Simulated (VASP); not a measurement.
Method: optB86b-vdW, VASP's PBE PAW potentials (set 64) (plane waves; VASP).

The input files of a VASP run:

INCAR:
```
NELM = 100   ! most electronic steps
LWAVE = .FALSE.
EDIFF = 1E-7   ! SCF stop (eV)
LREAL = .FALSE.
SIGMA = 0.05   ! width (eV)
AGGAC = 0.0
PREC = Accurate
PARAM1 = 0.1234
LMAXMIX = 4
LORBIT = 11   ! lm-projected
LASPH = .TRUE.
ENCUT = 520
ICHARG = 11   ! fixed density
LCHARG = .FALSE.
GGA = MK
PARAM2 = 1.0
LUSE_VDW = .TRUE.
ALGO = Normal
SYSTEM = Li2Se
ISMEAR = 0   ! Gaussian
```

**POSCAR**
```
Li2Se
1
    0.0000000000     2.9893962129     2.9893962129
    2.9893962129     0.0000000000     2.9893962129
    2.9893962129     2.9893962129    -0.0000000000
Li Se
2 1
Direct
  0.2500000000   0.2500000000   0.2500000000
  0.7500000000   0.7500000000   0.7500000000
  0.0000000000   1.0000000000   1.0000000000
```

KPOINTS:
```
k-points along high-symmetry lines
15
Line-mode
Reciprocal
  0.000000   0.000000   0.000000 ! GAMMA
  0.500000   0.000000   0.500000 ! X

  0.500000   0.000000   0.500000 ! X
  0.625000   0.250000   0.625000 ! U

  0.375000   0.375000   0.750000 ! K
  0.000000   0.000000   0.000000 ! GAMMA

  0.000000   0.000000   0.000000 ! GAMMA
  0.500000   0.500000   0.500000 ! L

  0.500000   0.500000   0.500000 ! L
  0.500000   0.250000   0.750000 ! W

  0.500000   0.250000   0.750000 ! W
  0.500000   0.000000   0.500000 ! X
```

POTCAR, in this order: Li_sv Se (PBE.64 set). Program: vasp_std. Read from the step before: CHGCAR.

The run wrote:

### OUTCAR
```
 ion  position               nearest neighbor table
   1  0.250  0.250  0.250-   3 2.59   3 2.59   3 2.59   3 2.59
   2  0.750  0.750  0.750-   3 2.59   3 2.59   3 2.59   3 2.59
   3  0.000  0.000  0.000-   2 2.59   2 2.59   2 2.59   1 2.59   2 2.59   1 2.59   1 2.59   1 2.59
  LATTYP: Found a face centered cubic cell.
 ALAT       =     5.9787924258
 Subroutine PRICEL returns:
 Original cell was already a primitive cell.
 Subroutine GETGRP returns: Found 48 space group operations
The static configuration has the point symmetry O_h .
The dynamic configuration has the point symmetry O_h .
 Subroutine INISYM returns: Found 48 space group operations
   k-points           NKPTS =     90   k-points in BZ     NKDIM =     90   number of bands    NBANDS=     10
   number of dos      NEDOS =    301   number of ions     NIONS =      3
   total plane-waves  NPLWV =  32768
   dimension x,y,z NGX =    32 NGY =   32 NGZ =   32
   dimension x,y,z NGXF=    64 NGYF=   64 NGZF=   64
   ions per type =               2   1
   PREC   = accura    normal or accurate (medium, high low for compatibility)
   ISTART =      0    job   : 0-new  1-cont  2-samecut
   ICHARG =     11    charge: 1-file 2-atom 10-const
   ISPIN  =      1    spin polarized calculation?
   LNONCOLLINEAR =      F non collinear calculations
   LSORBIT =      F    spin-orbit coupling
   INIWAV =      1    electr: 0-lowe 1-rand  2-diag
   ENCUT  =  520.0 eV  38.22 Ry    6.18 a.u.   7.86  7.86  7.86*2*pi/ulx,y,z
   NELM   =    100;   NELMIN=  2; NELMDL= -5     # of ELM steps
   EDIFF  = 0.1E-06   stopping-criterion for ELM
   LREAL  =      F    real-space projection
   NLSPLINE    = F    spline interpolate recip. space projectors
   LMAXMIX     =    4 max onsite mixed and CHGCAR
   VOSKOWN=      0    Vosko Wilk Nusair interpolation
   EDIFFG = 0.1E-05   stopping-criterion for IOM
   NSW    =      0    number of steps for IOM
   NBLOCK =      1;   KBLOCK =      1    inner block; outer block
   IBRION =     -1    ionic relax: 0-MD 1-quasi-New 2-CG
   NFREE  =      0    steps in history (QN), initial steepest desc. (CG)
   ISIF   =      2    stress and relaxation
   ISYM   =      2    0-nonsym 1-usesym 2-fastsym
   TEIN   =    0.0    initial temperature
   TEBEG  =    0.0;   TEEND  =   0.0 temperature during run
   SMASS  =  -3.00    Nose mass-parameter (am)
   PSTRESS=    0.0 pullay stress
   NELECT =      12.0000    total number of electrons
   EFERMI =   0.00;   METHOD = LEGACY
   ISMEAR =     0;   SIGMA  =   0.05  broadening in eV -4-tet -1-fermi 0-gaus
   IALGO  =     38    algorithm
   LDIAG  =      T    sub-space diagonalisation (order eigenvalues)
   IMIX   =      4    mixing-type and parameters
     AMIX     =   0.40;   BMIX     =  1.00
     AMIX_MAG =   1.60;   BMIX_MAG =  1.00
     AMIN     =   0.10
   GGA     = MK    functional components
   VOSKOWN =     0    Vosko Wilk Nusair interpolation
   LHFCALC =     F    Hartree Fock is set to
   LHFONE  =     F    Hartree Fock one center treatment
   AEXX    =    0.0000 exact exchange contribution
   LUSE_VDW   =     T    switch on vdW DFT
   IVDW    =     0    specifies the selected vdW correction
   LEPSILON=     F    determine dielectric tensor
   LRPA    =     F    only Hartree local field effects (RPA)
  energy-cutoff  :      520.00
  volume of cell :       53.43
      direct lattice vectors                 reciprocal lattice vectors
     0.000000000  2.989396213  2.989396213    -0.167257856  0.167257856  0.167257856
     2.989396213  0.000000000  2.989396213     0.167257856 -0.167257856  0.167257856
     2.989396213  2.989396213  0.000000000     0.167257856  0.167257856 -0.167257856
 k-point     1 :   0.0000 0.0000 0.0000  plane waves:    1459
 k-point     2 :   0.0357 0.0000 0.0357  plane waves:    1443
 k-point     3 :   0.0714 0.0000 0.0714  plane waves:    1443
 k-point     4 :   0.1071 0.0000 0.1071  plane waves:    1435
 k-point     5 :   0.1429 0.0000 0.1429  plane waves:    1431
 k-point     6 :   0.1786 0.0000 0.1786  plane waves:    1439
 k-point     7 :   0.2143 0.0000 0.2143  plane waves:    1439
 k-point     8 :   0.2500 0.0000 0.2500  plane waves:    1427
...
```

### OSZICAR
```
       N       E                     dE             d eps       ncg     rms          rms(c)
DAV:   1     0.398701806577E+02    0.39870E+02   -0.57560E+03  1800   0.117E+03
DAV:   2    -0.172797889150E+01   -0.41598E+02   -0.39921E+02  2266   0.185E+02
DAV:   3    -0.699822461609E+01   -0.52702E+01   -0.52561E+01  3196   0.526E+01
DAV:   4    -0.724771389838E+01   -0.24949E+00   -0.24937E+00  2504   0.118E+01
DAV:   5    -0.725222750872E+01   -0.45136E-02   -0.45134E-02  2672   0.157E+00
DAV:   6    -0.725231201507E+01   -0.84506E-04   -0.84506E-04  2588   0.178E-01
DAV:   7    -0.725231462395E+01   -0.26089E-05   -0.26089E-05  2808   0.226E-02
DAV:   8    -0.725231469496E+01   -0.71017E-07   -0.71018E-07  2576   0.295E-03
   1 F= -.72523147E+01 E0= -.72523147E+01  d E =-.311857E-28
```

File OUTCAR:
```
 val. band max:        1.0375353921   @ k =   0.0000   0.0000   0.0000

 cond. band min:       4.0073839713   @ k =   0.5000   0.0000   0.5000



 k-point     1 :       0.0000    0.0000    0.0000
  band No.  band energies     occupation
      1     -43.6103      2.00000
      2     -43.5851      2.00000
      3     -10.3882      2.00000
      4       1.0375      2.00000
      5       1.0375      2.00000
      6       1.0375      2.00000
      7       4.5012      0.00000
      8       6.7118      0.00000
      9       6.7118      0.00000
     10       6.7118      0.00000

 k-point     2 :       0.0357    0.0000    0.0357
  band No.  band energies     occupation
      1     -43.6102      2.00000
      2     -43.5851      2.00000
      3     -10.3826      2.00000
      4       0.9803      2.00000
      5       1.0116      2.00000
      6       1.0116      2.00000
      7       4.5716      0.00000
      8       6.7192      0.00000
      9       6.7569      0.00000
     10       6.7569      0.00000

 k-point     3 :       0.0714    0.0000    0.0714
  band No.  band energies     occupation
      1     -43.6099      2.00000
      2     -43.5854      2.00000
      3     -10.3661      2.00000
      4       0.8241      2.00000
      5       0.9371      2.00000
      6       0.9371      2.00000
      7       4.7618      0.00000
      8       6.7408      0.00000
      9       6.8887      0.00000
     10       6.8888      0.00000

 k-point     4 :       0.1071    0.0000    0.1071
  band No.  band energies     occupation
      1     -43.6093      2.00000
      2     -43.5859      2.00000
      3     -10.3393      2.00000
      4       0.6027      2.00000
      5       0.8228      2.00000
      6       0.8228      2.00000
      7       5.0194      0.00000
      8       6.7757      0.00000
      9       7.0982      0.00000
     10       7.0982      0.00000

 k-point     5 :       0.1429    0.0000    0.1429
  band No.  band energies     occupation
...
```

The density is held fixed in this step, so its total energy and stress have no physical meaning.

The compound is Li2Se in the antifluorite structure. It was relaxed first.
